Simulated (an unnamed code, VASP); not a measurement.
**MoIF (1T MoFI monolayer): VASP beside the unnamed code**

Aim: how closely do two programs agree when they are given the same cell, functional and k mesh? Of the first pair: The structure shown is the start of the unnamed-code relaxation below; VASP solves that cell, so the two are compared at the walk's first step.

Program: the unnamed code. Level of theory: plane waves, with VASP 6.6.1 beside it; PBE, DFT+U. Results are calculated unless marked as measured.

## Step 1: The structure

The cell holds 3 atoms: 1 Mo, 1 F and 1 I. Cell: a = 3.457 Å, b = 3.457 Å, c = 15.960 Å, α = 90.0°, β = 90.0°, γ = 120.0°. As first built, before any earlier steps moved the atoms or strained the cell (in the runner's words): own sheet built from covalent radii; start for a relaxation. Vacuum lies along c.

## Step 2: unnamed code: relaxation, PBE, DFT+U

The unnamed code runs on its default PAW (the set named soft_2) files.

The two programs are compared at the cell with which this relaxation starts, whose forces are those of its first step.

The input, input.yaml:

```yaml
crystal:
  lattice:
    - [3.45744, 0.0, 0.0]
    - [-1.72872, 2.994231, 0.0]
    - [0.0, 0.0, 15.96]
  atoms:
    - { symbol: Mo, position: [0.0, 0.0, 0.52442824], spin: 2.0 }
    - { symbol: F, position: [0.33333333, 0.66666667, 0.58047004] }
    - { symbol: I, position: [0.66666667, 0.33333333, 0.39510172] }
magnetization:
  spin_polarized: true
kpoints:
  mp_grid: { grid: [6, 6, 1] }
scf:
  occupations: { method: fermi_dirac, width: 0.05 }
  max_iter: 100
hamiltonian:
  xc: pbe
  hubbard: { sites: [{ species: Mo, l: d, u_eff: 1.0 }] }
relax:
  adjacent_minimum: "off"
  f_tol: 0.05
  max_steps: 40
  cell: { fix: [c, alpha, beta] }
```

The run is started by

```
> dft run input.yaml --threads 4 --pin off --max-ram 10240MiB --backend cpu --events-out ev --progress --plain --runs-dir out
```

Numbers of over 12 decimals in the logs are rounded to 6 here.

Output:

```text
Mo: projections on atomic orbitals take those of the free atom [Ar 3d10] 4s2 4p6 4d5 5s1, of charge +0.00 (hamiltonian.pseudopotentials.projection_atoms); the dataset's partial waves leave at most 6.0e-6 of an orbital's norm unspanned inside its sphere
F: projections on atomic orbitals take those of the free atom [He] 2s2 2p5, of charge +0.00 (hamiltonian.pseudopotentials.projection_atoms); the dataset's partial waves leave at most 1.6e-8 of an orbital's norm unspanned inside its sphere
I: projections on atomic orbitals take those of the free atom [Kr] 4d10 5s2 5p5, of charge +0.00 (hamiltonian.pseudopotentials.projection_atoms); the dataset's partial waves leave at most 9.4e-6 of an orbital's norm unspanned inside its sphere
Engine: dft, aarch64-unknown-linux-gnu
Pseudopotentials: kind: paw
Pseudopotential: Mo, paw, valence charge 14, recommended cutoff 420 eV (normal), Mo.paw
Pseudopotential: F, paw, valence charge 7, recommended cutoff 420 eV (normal), F.paw
Pseudopotential: I, paw, valence charge 17, recommended cutoff 420 eV (normal), I.paw
Functional definition: PBE
  parameter kappa = 0.804
  parameter beta = 0.066725
  exchange = pbe_x(kappa = kappa, mu = beta*pi^2/3)
  correlation = pbe_c(beta = beta)
Crystal: 3 atoms, lattice volume = 165.224 Å³
Basis set: ecut = 420 eV, 3227 PW (Γ), exchange–correlation on 48×48×216 points (8 copies of the dense FFT grid, shifted against one another)
Bands: 24, of which v1, the nominal top of the filled ones, is band 19 counted from 1 (18 counted from 0)
Symmetry: 6 space group operations
Space group: P3m1 (ITA 156), of the structure as read, at distance tolerance 5.5e-5 Å
Magnetic group: BNS 156.49 (UNI 1279), of the structure as read, at distance tolerance 5.5e-5 Å
k-points: 7 of 36 (time reversal used)
Non-local potential: Mo, projectors of the file, l = 0: 3, l = 1: 2, l = 2: 2, l = 3: 1
Non-local potential: F, projectors of the file, l = 0: 2, l = 1: 2, l = 2: 1
Non-local potential: I, projectors of the file, l = 0: 2, l = 1: 2, l = 2: 2, l = 3: 2
PAW form: soft (Blöchl's): semilocal exchange-correlation on the pseudo side does not see the compensation charge
PAW one-centre angular grid: Mo, 590 points (default); XC on 64 Gauss nodes
PAW one-centre angular grid: F, 110 points (default); XC on 64 Gauss nodes
PAW one-centre angular grid: I, 590 points (default); XC on 64 Gauss nodes
Initial density: superposition of atomic densities (neutral atoms: chi_scale 0, normalization atom)
Starting moments: Σ|m| = 2 μB on 1 of 3 sites
Initial wavefunctions: pseudopotential atomic-orbital guess
Functional: x = pbe(κ = 0.804, μ = 0.219515), c = pbe(β = 0.066725)
SCF iter   1: F=—  HF=-13274.873064 eV  |F-HF|=—  |Δ(HF+E_count)|=         —  Δρ=2.81e-2 (↑2.81e-2 ↓2.32e-2)  dr2=3.58e0  dr2_m=9.04e-2  M=1.983 μB ∫|m|=2.039 μB  β_m=1.00  ethr=3.10e-3  ⟨swp⟩=8.3  Hψ=1778  notcnv=0
preconditioner: auto → Resta (q_TF=auto, 2.136 Å⁻¹)  ε∞=2.9  [insulator: Δε(μ)=0.176 eV  Ē_g=8.940 eV  σ=0.050 eV  W_gap=0.68  n_scr=28 (ndim 8)  ℏωp=12.3 eV  f_vac=0.609  D(μ)=0.69/eV (n_scr^D=4)  ε∞_Penn≈2.9  vacuum switching on, ρ_ref=5.8e-3 e/Å³]
spin=Collinear: Resta preconditioning applied to the charge; magnetization (m = ρ↑ − ρ↓) channel mixes plain (no charge-response kernel on spin).
SCF iter   2: F=—  HF=-13274.285850 eV  |F-HF|=—  |Δ(HF+E_count)|=   5.87e-1  Δρ=1.21e-2 (↑1.21e-2 ↓1.03e-2)  dr2=5.78e-1  dr2_m=9.16e-3  M=2.000 μB ∫|m|=2.074 μB  β_m=1.00  ethr=3.10e-3  ⟨swp⟩=2.4  Hψ=665  notcnv=0  defer=1
SCF iter   3: F=—  HF=-13274.263310 eV  |F-HF|=—  |Δ(HF+E_count)|=   2.25e-2  Δρ=7.48e-3 (↑7.48e-3 ↓6.62e-3)  dr2=1.28e-1  dr2_m=1.71e-3  M=2.000 μB ∫|m|=2.076 μB  β_m=1.00  ethr=1.52e-3  ⟨swp⟩=2.6  Hψ=559  notcnv=0  defer=1
SCF iter   4: F=—  HF=-13274.289983 eV  |F-HF|=—  |Δ(HF+E_count)|=   2.67e-2  Δρ=2.74e-3 (↑2.74e-3 ↓2.27e-3)  dr2=2.07e-2  dr2_m=3.18e-4  M=2.000 μB ∫|m|=2.076 μB  β_m=1.00  ethr=3.38e-4  ⟨swp⟩=2.7  Hψ=559  notcnv=0  defer=1
SCF iter   5: F=—  HF=-13274.312504 eV  |F-HF|=—  |Δ(HF+E_count)|=   2.25e-2  Δρ=1.01e-3 (↑1.01e-3 ↓7.35e-4)  dr2=4.60e-3  dr2_m=1.05e-4  M=2.000 μB ∫|m|=2.074 μB  β_m=0.30  ethr=5.46e-5  ⟨swp⟩=2.1  Hψ=459  notcnv=0  defer=1
Mixer restart at iter 5: flushing history
spin-set hold released at iteration 5 (site moments contracting): the magnetisation degrees of freedom join the quasi-Newton model from the next iteration; the mixer history was flushed
SCF iter   6: F=—  HF=-13274.324406 eV  |F-HF|=—  |Δ(HF+E_count)|=   1.19e-2  Δρ=7.97e-4 (↑7.97e-4 ↓5.61e-4)  dr2=2.17e-3  dr2_m=1.09e-4  M=2.000 μB ∫|m|=2.072 μB  β_m=0.65  ethr=1.21e-5  ⟨swp⟩=2.1  Hψ=439  notcnv=0  defer=1
SCF iter   7: F=—  HF=-13274.337833 eV  |F-HF|=—  |Δ(HF+E_count)|=   1.34e-2  Δρ=3.73e-4 (↑3.73e-4 ↓2.21e-4)  dr2=1.22e-3  dr2_m=6.05e-5  M=2.000 μB ∫|m|=2.066 μB  β_m=0.64  ethr=5.70e-6  ⟨swp⟩=2.0  Hψ=557  notcnv=0  defer=1
[...]
relax step   9: F+E_penalty+E_count = -13274.63067342 eV  Δ(F+E_penalty+E_count) = +1.827e-3 eV  max|allowed force component| = 1.234e-2 eV/Å  Δτ_max = 0.0271 Å  P = -0.019 GPa  Ω = 187.824 Å³  energy of the carried Pulay correction = -4.067e-3 eV  fix = [c, alpha, beta]  reactions: c +0.029 GPa  (9 SCF iters, dr2 threshold 1.21e-8 eV, accepted)
[...]
relax step  10: F+E_penalty+E_count = -13274.63198429 eV  Δ(F+E_penalty+E_count) = -1.311e-3 eV  max|allowed force component| = 1.630e-3 eV/Å  Δτ_max = 0.0134 Å  P = +0.003 GPa  Ω = 186.203 Å³  energy of the carried Pulay correction = -3.059e-3 eV  fix = [c, alpha, beta]  reactions: c -0.004 GPa  (10 SCF iters, accepted)
[...]
relax step  11: F+E_penalty+E_count = -13274.63530234 eV  Δ(F+E_penalty+E_count) = -3.318e-3 eV  max|allowed force component| = 1.602e-3 eV/Å  Δτ_max = 0.0000 Å  P = +0.011 GPa  Ω = 186.203 Å³  fix = [c, alpha, beta]  reactions: c -0.009 GPa  stress off target by 2.16e-2 GPa on what of the cell is left free  SCF on the basis re-selected at this cell (its energy is not comparable with the rows above)  (9 SCF iters)
basis re-selected at this cell: Δ(F+E_penalty+E_count) = -3.318e-3 eV, ΔP = +0.008 GPa vs the last step (what re-selecting the basis moved, of the pressure what is left beyond the Pulay correction that the steps carried, after the strain that the cell walked since its last selection, with what the two solves' SCF thresholds leave and, on support functions, any second-order correction that the steps lacked; it is no m [...]
SCF converged after 9 iterations
Magnetization: 2.0033 μB (20.0017 up, 17.9983 down)
Absolute magnetization: 2.0678 μB (∫|ρ↑−ρ↓|, with the PAW one-centre terms)
Spin contamination: 0.0263 ħ² per cell (⟨S²⟩ above its minimum at these occupations)
Per-site moments (μB) at R_I (Å): [(1.380809, 0.971265), (0.042191, 0.971265), (-0.00857903, 1.123426)]
Free energy (F): -13274.635302 eV
Harris-Foulkes:  -13274.635302 eV  (|F-HF|=1.46e-11)
Internal energy: -13274.629894 eV  (E = F + TS)
E sigma→0 (E₀):  -13274.632598 eV
Entropy (-TS):   -0.005408 eV (-1.803 meV/atom)
Fermi energy:    1.570404 eV
--- Per-component energies (eV) ---
  E_band       = -901.246152
  E_kinetic    = 835.987975
  E_local      = -19724.804678  (includes V_loc(G=0)·N_el)
  E_nonlocal   = 130.047579
  E_hartree    = 9471.805537
  E_xc         = -389.081767
  E_vxc        = -456.766353  (∫ρ·V_xc dr)
  E_hubbard    = 0.731770  (on-site DFT+U / exact-exchange correction)
  E_vhub       = -1.078545  (the Hubbard potential's part of the band-sum identity)
  E_paw        = -8219.510141  (= ΣΔE_a)
  E_vpaw       = -628.245126  (= ΣTr[D̂ρ^β])
  E_aug_tail   = 0.002080  (compensation charges beyond the density's cutoff)
  E_ewald      = 4620.191752
  E_smearing   = -0.005408  (= −TS)
  E_closure    = 0.000000  (closes the sum)
  Σ components = -13274.635302   (vs F -13274.635302, Δ=0.00e0)
--- Forces (eV/Å), atoms counted from 1 ---
  atom   1  Mo    -0.00000000    -0.00000000    -0.00103594
  atom   2  F      0.00000000    -0.00000000    -0.00056530
  atom   3  I      0.00000000     0.00000000     0.00160168
  max |Σ_I F_I| component: 4.47e-7 eV/Å
--- Stress (GPa, compression-positive) ---
        0.021646       0.000000       0.000000
        0.000000       0.021646      -0.000000
       -0.000000      -0.000000      -0.008841
  P = ⅓ Tr σ = 0.0115 GPa (0.115 kbar)
Occupation matrices written to <dir>
--- Relaxed structure (9 steps of the walk, 9 accepted, 2 SCFs on fresh bases) ---
  F+E_penalty+E_count = -13274.63530234 eV   max|allowed force component| = 1.602e-3 eV/Å   (the final SCF, on the basis selected at the relaxed cell)
  cell:  # Å, volume = 186.2032 Å³
    - [3.670386, 0.0, 0]
    - [-1.835193, 3.178648, 0]
    - [0, 0, 15.96]
  atoms:
    - { symbol: Mo, position: [-9.996249388690312e-19, -1.999249877738063e-18, 0.514293] }
    - { symbol: F, position: [0.333333, 0.666667, 0.578603] }
    - { symbol: I, position: [0.666667, 0.333333, 0.407104] }
```

Run time: 22 s. Hardware: 4 threads of Arm Neoverse V2, shared host; peak memory 0.41 GiB.

[end of part 1 of 2]

[Lines on the potential files, build, host, timing and source positions are cut from VASP's logs without a mark.]

[Logs are printed without paths, hosts, clocks, repeated set-up lines and the standing remarks that a program may print on its own settings, such as how far it seeks lower states.]

[Hosts, paths, dates, database ids (printed as entryN), source tags and the programs' standing remarks are cut or masked in the printed files.]

[VASP runs that did not converge can be left out without a line of their own.]
